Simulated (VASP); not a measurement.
# Which face does La expose?

Aim: compare the low-index faces of La at one level of theory.

Main program and level: VASP 6.6.1; PBE; plane waves and PAW (La).

## (1) Set-up

The structure is hexagonal, space group P6_3/mmc (No. 194). Conventional cell: a = 3.750 Å, b = 3.750 Å, c = 6.071 Å, α = 90.00°, β = 90.00°, γ = 120.00°. La has 12 La at 3.73 to 3.75 Å nearest.

Structure file:

```xyz
2
Lattice="3.7500 0.0000 0.0000 -1.8750 3.2476 0.0000 0.0000 0.0000 6.0713" Properties=species:S:1:pos:R:3 pbc="T T T"
La    0.0000    0.0000    0.0000
La    0.0000    2.1651    3.0356
```

## (2) The bulk reference, job relaxation, k-mesh 12×12×7

The bulk crystal is relaxed first, so that the slabs are cut at this functional's lattice.

Contents of INCAR:

```
SYSTEM = La
PREC = Accurate
ENCUT = 420
EDIFF = 1E-06
NELM = 120
ISMEAR = 1
SIGMA = 0.15
LREAL = .FALSE.
ALGO = Normal
GGA = PE
NBANDS = 17
LASPH = .TRUE.
LORBIT = 11
LWAVE = .FALSE.
LCHARG = .FALSE.
KPAR = 4
IBRION = 2
NSW = 30
ISIF = 3
EDIFFG = -0.01
POTIM = 0.4
```

Contents of POSCAR:

```
La
1.0
    3.7500000000      0.0000000000      0.0000000000
   -1.8750000000      3.2475952642      0.0000000000
    0.0000000000      0.0000000000      6.0712500000
La
2
Direct
    0.0000000000      0.0000000000      0.0000000000
    0.3333333333      0.6666666667      0.5000000000
```

Contents of KPOINTS:

```
Automatic mesh
0
Gamma
12 12 7
0 0 0
```

Potentials, in the order of the species: La (PBE family, release 64).

Started as:

```
$ mpirun -np 4 vasp_std
```

What it wrote:

```text
[banner, memory and clock lines left out]
running    4 mpi-ranks, on    1 nodes
 distrk:  each k-point on    1 cores,    4 groups
 distr:  one band on    1 cores,    1 groups

 POSCAR found type information on POSCAR La
 POSCAR found :  1 types and       2 ions
 LDA part: xc-table for (Slater+PW92), standard interpolation
 POSCAR, INCAR and KPOINTS ok, starting setup
 FFT: planning ... GRIDC
 FFT: planning ... GRID_SOFT
 FFT: planning ... GRID
 WAVECAR not read
 entering main loop
       N       E                     dE             d eps       ncg     rms          rms(c)
DAV:   1     0.232642030165E+03    0.23264E+03   -0.67075E+03  2584   0.147E+03
DAV:   2     0.222570257518E+02   -0.21039E+03   -0.20809E+03  3752   0.303E+02
DAV:   3    -0.668007966589E+01   -0.28937E+02   -0.28453E+02  4395   0.128E+02
DAV:   4    -0.949289974717E+01   -0.28128E+01   -0.27780E+01  5154   0.360E+01
DAV:   5    -0.969298153449E+01   -0.20008E+00   -0.19943E+00  4096   0.951E+00    0.329E+00
DAV:   6    -0.970957550160E+01   -0.16594E-01   -0.38121E-01  5168   0.450E+00    0.172E+00
DAV:   7    -0.970556271781E+01    0.40128E-02   -0.48604E-02  4344   0.175E+00    0.474E-01
DAV:   8    -0.970896853532E+01   -0.34058E-02   -0.16214E-02  5144   0.996E-01    0.210E-01
DAV:   9    -0.970841441466E+01    0.55412E-03   -0.44658E-04  4440   0.169E-01    0.234E-01
DAV:  10    -0.971185930588E+01   -0.34449E-02   -0.14204E-02  4208   0.792E-01    0.746E-02
DAV:  11    -0.971200859603E+01   -0.14929E-03   -0.10505E-03  5152   0.259E-01    0.635E-02
DAV:  12    -0.971200544452E+01    0.31515E-05   -0.41239E-05  4232   0.538E-02    0.599E-02
DAV:  13    -0.971202506021E+01   -0.19616E-04   -0.26696E-04  4568   0.150E-01    0.738E-03
DAV:  14    -0.971202569689E+01   -0.63669E-06   -0.13568E-05  4880   0.473E-02    0.549E-03
DAV:  15    -0.971202287243E+01    0.28245E-05   -0.45135E-06  4144   0.220E-02    0.575E-03
DAV:  16    -0.971202304748E+01   -0.17505E-06   -0.33221E-07  3272   0.108E-02
   1 F= -.97120230E+01 E0= -.97123734E+01  d E =-.971202E+01
 curvature:   0.00 expect dE= 0.000E+00 dE for cont linesearch  0.000E+00
 trial: gam= 0.00000 g(F)=  0.206E-51 g(S)=  0.354E-02 ort = 0.000E+00 (trialstep = 0.100E+01)
 search vector abs. value=  0.354E-02
 bond charge predicted
       N       E                     dE             d eps       ncg     rms          rms(c)
DAV:   1    -0.974245000056E+01   -0.30427E-01   -0.83065E-01  4456   0.819E+00    0.815E-01
DAV:   2    -0.971923930005E+01    0.23211E-01   -0.86904E-02  4943   0.341E+00    0.342E-01
DAV:   3    -0.971409636694E+01    0.51429E-02   -0.28518E-02  4044   0.144E+00    0.657E-02
DAV:   4    -0.971417272421E+01   -0.76357E-04   -0.26639E-03  5085   0.551E-01    0.386E-02
DAV:   5    -0.971421677882E+01   -0.44055E-04   -0.27328E-04  4582   0.124E-01    0.245E-02
DAV:   6    -0.971421790687E+01   -0.11280E-05   -0.14494E-04  5141   0.107E-01    0.490E-03
DAV:   7    -0.971422061759E+01   -0.27107E-05   -0.58037E-06  4272   0.207E-02    0.400E-03
DAV:   8    -0.971421996033E+01    0.65726E-06   -0.11167E-06  3279   0.124E-02
   2 F= -.97142200E+01 E0= -.97146767E+01  d E =-.219691E-02
[...]
3 F= -.97144038E+01 E0= -.97148983E+01  d E =-.238072E-02
[...]
4 F= -.97144047E+01 E0= -.97148948E+01  d E =-.238168E-02
[...]
5 F= -.97144762E+01 E0= -.97149681E+01  d E =-.715183E-04
 trial-energy change:   -0.000072  1 .order   -0.000068   -0.000082   -0.000055
 step:   3.2857(harm=  3.2857)  dis= 0.00000  next Energy=    -9.714530 (dE=-0.125E-03)
 bond charge predicted
       N       E                     dE             d eps       ncg     rms          rms(c)
DAV:   1    -0.971548652026E+01   -0.10103E-02   -0.67868E-02  3833   0.550E+00    0.141E-01
DAV:   2    -0.971479972885E+01    0.68679E-03   -0.22877E-03  4775   0.532E-01    0.742E-02
DAV:   3    -0.971455887676E+01    0.24085E-03   -0.11975E-03  5086   0.381E-01    0.186E-02
DAV:   4    -0.971455978814E+01   -0.91138E-06   -0.48727E-05  4541   0.605E-02    0.118E-02
DAV:   5    -0.971456018998E+01   -0.40184E-06   -0.22368E-06  3370   0.144E-02
   6 F= -.97145602E+01 E0= -.97150611E+01  d E =-.155459E-03
 curvature:  -1.65 expect dE=-0.232E-05 dE for cont linesearch -0.199E-05
 trial: gam=-0.10615 g(F)=  0.132E-49 g(S)=  0.140E-05 ort = 0.961E-05 (trialstep = 0.152E+01)
 search vector abs. value=  0.224E-06
 reached required accuracy - stopping structural energy minimisation
```

Elapsed: 43 s, on 4 MPI ranks of Intel Xeon 6975P-C (Granite Rapids), shared host; peak memory 0.91 GiB; 2.8 min of CPU time.

Lines that name or quote the potential files are left out of all logs, and their timing lines are given in words.

From OUTCAR (step 2):

```text
ion  position               nearest neighbor table
   1  0.000  0.000  0.000-
   2  0.333  0.667  0.500-

  LATTYP: Found a hexagonal cell.
 ALAT       =     3.7500000000
 C/A-ratio  =     1.6190000000

 Subroutine GETGRP returns: Found 24 space group operations
 (whereof 12 operations were pure point group operations)

The static configuration has the point symmetry D_3h.
 The point group associated with its full space group is D_6h.

 Found     76 irreducible k-points:

   k-points           NKPTS =     76   k-points in BZ     NKDIM =     76   number of bands    NBANDS=     17

   dimension x,y,z NGX =    28 NGY =   28 NGZ =   42
   dimension x,y,z NGXF=    56 NGYF=   56 NGZF=   84

   ENCUT  =  420.0 eV  30.87 Ry    5.56 a.u.   6.27  6.27 10.15*2*pi/ulx,y,z

   NELECT =      22.0000    total number of electrons

 k-points in reciprocal lattice and weights: Automatic mesh
   0.00000000  0.00000000  0.00000000       0.001
   0.08333333  0.00000000  0.00000000       0.006
   0.16666667  0.00000000  0.00000000       0.006
   0.25000000  0.00000000  0.00000000       0.006
   0.33333333  0.00000000  0.00000000       0.006
   0.41666667  0.00000000  0.00000000       0.006
   0.50000000  0.00000000  0.00000000       0.003
   0.08333333  0.08333333  0.00000000       0.006
   0.16666667  0.08333333  0.00000000       0.012
[...]
0.33333333  0.25000000  0.42857143       0.024
   0.33333333  0.33333333  0.42857143       0.004

 average (electrostatic) potential at core
       1 -96.5688       2 -96.5682

 E-fermi :   7.7095

 k-point     1 :       0.0000    0.0000    0.0000
  band No.  band energies     occupation
    ...
      6      -8.2069      2.00000
      7      -8.2069      2.00000
      8      -8.1628      2.00000
      9       4.5376      2.00000
     10       5.9816      2.00000
     11       8.8253     -0.00000
     12       9.0191     -0.00000
     13       9.0191     -0.00000
     14       9.2392     -0.00000
     15       9.3264     -0.00000
    ...

 k-point     2 :       0.0833    0.0000    0.0000
  band No.  band energies     occupation
    ...
      6      -8.2798      2.00000
      7      -8.2157      2.00000
      8      -8.1748      2.00000
      9       4.7169      2.00000
     10       6.1452      2.00000
     11       8.4395     -0.00000
     12       9.0668     -0.00000
     13       9.0697     -0.00000
     14       9.0907     -0.00000
     15       9.2065     -0.00000
    ...

 k-point     3 :       0.1667    0.0000    0.0000
  band No.  band energies     occupation
    ...
      6      -8.4705      2.00000
      7      -8.2417      2.00000
      8      -8.2112      2.00000
      9       5.1998      2.00000
     10       6.5320      2.00000
     11       8.0035     -0.01817
     12       8.4687     -0.00000
     13       8.7839     -0.00000
     14       9.0537     -0.00000
     15       9.2463     -0.00000
    ...

  Total        0.0050604      0.0050604     -0.0046390      0.0000000      0.0000000      0.0000000
  in kB        0.1075500      0.1075500     -0.0985936      0.0000000      0.0000000      0.0000000
  external PRESSURE =       0.0388355 kB  Pullay stress =       0.0000000 kB

  energy-cutoff  :      420.00
  volume of cell :       75.38
      direct lattice vectors                 reciprocal lattice vectors
     3.783011069  0.000000000 -0.000000000     0.264339697  0.152616595  0.000000000
    -1.891505534  3.276183688 -0.000000000     0.000000000  0.305233191  0.000000000
     0.000000000 -0.000000000  6.082439005     0.000000000  0.000000000  0.164407732

 POSITION                                       TOTAL-FORCE (eV/Angst)
 -----------------------------------------------------------------------------------
     -0.00000      0.00000     -0.00000         0.000000      0.000000      0.000000
     -0.00000      2.18412      3.04122        -0.000000     -0.000000     -0.000000
 -----------------------------------------------------------------------------------
    total drift:                                0.000000     -0.000000     -0.000000

  FREE ENERGIE OF THE ION-ELECTRON SYSTEM (eV)
  ---------------------------------------------------
  free  energy   TOTEN  =        -9.7145601900 eV

  energy  without entropy=       -9.7160629492  energy(sigma->0) =       -9.71506111

 reached required accuracy - stopping structural energy minimisation

 total charge
# of ion       s       p       d       f       tot
--------------------------------------------------
    1        2.068   5.559   0.871   0.081   8.579
    2        2.068   5.559   0.871   0.081   8.579
--------------------------------------------------
tot          4.135  11.119   1.743   0.163  17.159

[... 3 further parts left out ...]
```

The run keeps the 24 symmetry operations of its start, so it cannot find a distortion of lower symmetry.

Relaxation path:

| step | energy less that of the first step (eV) | largest force (eV/Å) | pressure (GPa) | volume (Å³) |
| --- | --- | --- | --- | --- |
| 1 | 0.0000 | 0.0000 | 0.53 | 73.94 |
| 2 | -0.0022 | 0.0000 | 0.13 | 74.99 |
| 3 | -0.0024 | 0.0000 | -0.03 | 75.44 |
| 4 | -0.0024 | 0.0000 | 0.00 | 75.39 |
| 5 | -0.0025 | 0.0000 | 0.00 | 75.39 |
| 6 | -0.0025 | 0.0000 | 0.00 | 75.38 |

| conventional cell, symmetrised | before | after | change |
| --- | --- | --- | --- |
| a (Å) | 3.750 | 3.783 | +0.9 % |
| b (Å) | 3.750 | 3.783 | +0.9 % |
| c (Å) | 6.071 | 6.082 | +0.2 % |
| volume (Å³/atom) | 36.97 | 37.69 | +2.0 % |

The relaxed structure:

```
La
1.0
     3.78301    0.00000    0.00000
    -1.89151    3.27618    0.00000
     0.00000    0.00000    6.08244
La
2
Direct
  0.00000 0.00000 0.00000
  0.33333 0.66667 0.50000
```

This step gave:

- electronic cycles: 46
- electrons: 22
- free energy (TOTEN): -9.715 eV
- energy at zero smearing: -9.715 eV
- Fermi energy: 7.710 eV
- metallic: yes

The run ended after 6 ionic steps, 0.003 eV below its first step, once forces and stress met EDIFFG = -0.01.

Energy at zero smearing: -9.71506 eV.

## (3) The bulk reference, job self-consistent run, k-mesh 14×14×8

Contents of INCAR:

```
SYSTEM = La
PREC = Normal
ENCUT = 320
EDIFF = 1E-06
NELM = 120
ISMEAR = 1
SIGMA = 0.15
LREAL = .FALSE.
ALGO = Fast
GGA = PE
NBANDS = 17
LASPH = .TRUE.
LORBIT = 11
LWAVE = .FALSE.
LCHARG = .FALSE.
KPAR = 4
```

Contents of POSCAR:

```
La
1.0
    3.7830110689      0.0000000000      0.0000000000
   -1.8915055344      3.2761836885      0.0000000000
    0.0000000000      0.0000000000      6.0824390053
La
2
Direct
    0.0000000000      0.0000000000      0.0000000000
    0.3333333333      0.6666666667      0.5000000000
```

Contents of KPOINTS:

```
Automatic mesh
0
Gamma
14 14 8
0 0 0
```

Started as:

```
$ mpirun -np 4 vasp_std
```

What it wrote:

```text
[... set-up lines as in an earlier step ...]
 entering main loop
       N       E                     dE             d eps       ncg     rms          rms(c)
DAV:   1     0.217605932580E+03    0.21761E+03   -0.57394E+03  4088   0.119E+03
DAV:   2     0.195212856775E+02   -0.19808E+03   -0.19608E+03  5904   0.296E+02
DAV:   3    -0.683628721775E+01   -0.26358E+02   -0.25931E+02  6984   0.120E+02
DAV:   4    -0.949514943524E+01   -0.26589E+01   -0.26309E+01  8098   0.328E+01
DAV:   5    -0.968995782610E+01   -0.19481E+00   -0.19414E+00  6432   0.906E+00    0.317E+00
RMM:   6    -0.968674843392E+01    0.32094E-02   -0.16208E-01  6213   0.417E+00    0.186E+00
RMM:   7    -0.969721370420E+01   -0.10465E-01   -0.18005E-01  7297   0.270E+00    0.165E-01
RMM:   8    -0.970094241536E+01   -0.37287E-02   -0.34187E-02  7995   0.955E-01    0.168E-01
RMM:   9    -0.970262254797E+01   -0.16801E-02   -0.94601E-03  8038   0.575E-01    0.217E-01
RMM:  10    -0.969957976827E+01    0.30428E-02   -0.76252E-03  7015   0.798E-01    0.269E-01
RMM:  11    -0.970750343977E+01   -0.79237E-02   -0.26548E-02  7415   0.163E+00    0.571E-01
RMM:  12    -0.970432899533E+01    0.31744E-02   -0.30545E-03  6720   0.606E-01    0.399E-01
RMM:  13    -0.970350262466E+01    0.82637E-03   -0.24040E-03  7425   0.340E-01    0.289E-01
RMM:  14    -0.970352629119E+01   -0.23667E-04   -0.67645E-04  8068   0.146E-01    0.280E-01
RMM:  15    -0.970336268680E+01    0.16360E-03   -0.48495E-04  7740   0.139E-01    0.246E-01
RMM:  16    -0.970318489865E+01    0.17779E-03   -0.41169E-04  7977   0.120E-01    0.214E-01
RMM:  17    -0.970269980535E+01    0.48509E-03   -0.14823E-03  7625   0.347E-01    0.773E-02
RMM:  18    -0.970272468831E+01   -0.24883E-04   -0.33573E-04  7806   0.107E-01    0.613E-02
RMM:  19    -0.970273592993E+01   -0.11242E-04   -0.16332E-04  7289   0.657E-02    0.543E-02
RMM:  20    -0.970274635925E+01   -0.10429E-04   -0.94213E-05  6956   0.532E-02    0.526E-02
RMM:  21    -0.970275040377E+01   -0.40445E-05   -0.65348E-05  6609   0.488E-02    0.475E-02
RMM:  22    -0.970274575999E+01    0.46438E-05   -0.15783E-04  7613   0.103E-01    0.167E-02
RMM:  23    -0.970274946026E+01   -0.37003E-05   -0.40718E-05  6510   0.427E-02    0.156E-02
RMM:  24    -0.970275236587E+01   -0.29056E-05   -0.30273E-05  6249   0.380E-02    0.139E-02
RMM:  25    -0.970275414449E+01   -0.17786E-05   -0.25642E-05  6325   0.511E-02    0.162E-02
RMM:  26    -0.970275875826E+01   -0.46138E-05   -0.16885E-05  5831   0.365E-02    0.107E-02
RMM:  27    -0.970275995568E+01   -0.11974E-05   -0.12901E-05  5623   0.384E-02    0.435E-03
RMM:  28    -0.970276196972E+01   -0.20140E-05   -0.13770E-05  6010   0.377E-02    0.128E-03
RMM:  29    -0.970276315650E+01   -0.11868E-05   -0.94908E-06  5430   0.352E-02    0.206E-03
WARNING in EDDRMM: call to ZHEGV failed, returncode =   6  3     11
RMM:  30    -0.970276373903E+01   -0.58253E-06   -0.67676E-06  4897   0.301E-02
   1 F= -.97027637E+01 E0= -.97020411E+01  d E =-.216794E-02
```

It took 17 s on 4 MPI ranks; peak memory 0.78 GiB; 66 s of CPU time.

From OUTCAR (step 3):

```text
  LATTYP: Found a hexagonal cell.
 ALAT       =     3.7830110689
 C/A-ratio  =     1.6078300842

 Found    120 irreducible k-points:

   k-points           NKPTS =    120   k-points in BZ     NKDIM =    120   number of bands    NBANDS=     17

   dimension x,y,z NGX =    18 NGY =   18 NGZ =   28
   dimension x,y,z NGXF=    36 NGYF=   36 NGZF=   56

   ENCUT  =  320.0 eV  23.52 Ry    4.85 a.u.   5.52  5.52  8.87*2*pi/ulx,y,z

   NELECT =      22.0000    total number of electrons

 E-fermi :   7.7081

 k-point     1 :       0.0000    0.0000    0.0000
  band No.  band energies     occupation
    ...
      6      -8.2012      2.00000
      7      -8.2012      2.00000
      8      -8.1535      2.00000
      9       4.5323      2.00000
     10       5.9806      2.00000
     11       8.8251     -0.00000
     12       9.0211     -0.00000
     13       9.0253     -0.00000
     14       9.2455     -0.00000
     15       9.3256     -0.00000
    ...

 k-point     2 :       0.0714    0.0000    0.0000
  band No.  band energies     occupation
    ...
      6      -8.2553      2.00000
      7      -8.2076      2.00000
      8      -8.1622      2.00000
      9       4.6651      2.00000
     10       6.1023      2.00000
     11       8.5085     -0.00000
     12       9.0732     -0.00000
     13       9.1087     -0.00000
     14       9.1233     -0.00000
     15       9.2407     -0.00000
    ...

  Total       -0.0936986     -0.0936986      0.0394459     -0.0000000     -0.0000000      0.0000000
  in kB       -1.9914077     -1.9914077      0.8383563     -0.0000000     -0.0000000      0.0000000
  external PRESSURE =      -1.0481530 kB  Pullay stress =       0.0000000 kB

  energy-cutoff  :      320.00
  volume of cell :       75.38
      direct lattice vectors                 reciprocal lattice vectors
     3.783011069  0.000000000  0.000000000     0.264339697  0.152616595  0.000000000
    -1.891505534  3.276183689  0.000000000     0.000000000  0.305233191  0.000000000
     0.000000000  0.000000000  6.082439005     0.000000000  0.000000000  0.164407732

 POSITION                                       TOTAL-FORCE (eV/Angst)
 -----------------------------------------------------------------------------------
      0.00000      0.00000      0.00000         0.000000      0.000000      0.000000
     -0.00000      2.18412      3.04122        -0.000000      0.000000      0.000000
 -----------------------------------------------------------------------------------
    total drift:                                0.000000     -0.000000     -0.000000

  FREE ENERGIE OF THE ION-ELECTRON SYSTEM (eV)
  ---------------------------------------------------
  free  energy   TOTEN  =        -9.7027637390 eV

  energy  without entropy=       -9.7005957994  energy(sigma->0) =       -9.70204109

 total charge
# of ion       s       p       d       f       tot
--------------------------------------------------
    1        2.070   5.559   0.872   0.082   8.582
    2        2.070   5.559   0.872   0.082   8.582
--------------------------------------------------
tot          4.140  11.117   1.744   0.164  17.164

[... 3 parts as in an earlier step ...]

[... 6 further parts left out ...]
```

Numbers from this step:

| Item | Value |
| --- | --- |
| electronic cycles | 30 |
| free energy (TOTEN) | -9.703 eV |
| energy at zero smearing | -9.702 eV |
| Fermi energy | 7.708 eV |

Energy at zero smearing: -9.70204 eV.

The run ends at a pressure of -0.10 GPa.

(Continued in part 2 of 5.)

[Lines on the potential files, build, host, timing and source positions are cut from VASP's logs without a mark.]

[Logs are printed without paths, hosts, clocks, repeated set-up lines and the standing remarks that a program may print on its own settings, such as how far it seeks lower states.]

[Hosts, paths, dates, database ids (printed as entryN), source tags and the programs' standing remarks are cut or masked in the printed files.]

[Runs that stopped without an error message from VASP are left out.]

[In band tables of VASP the shares of atoms and orbitals are scaled to a sum of 1 inside the atoms' spheres.]
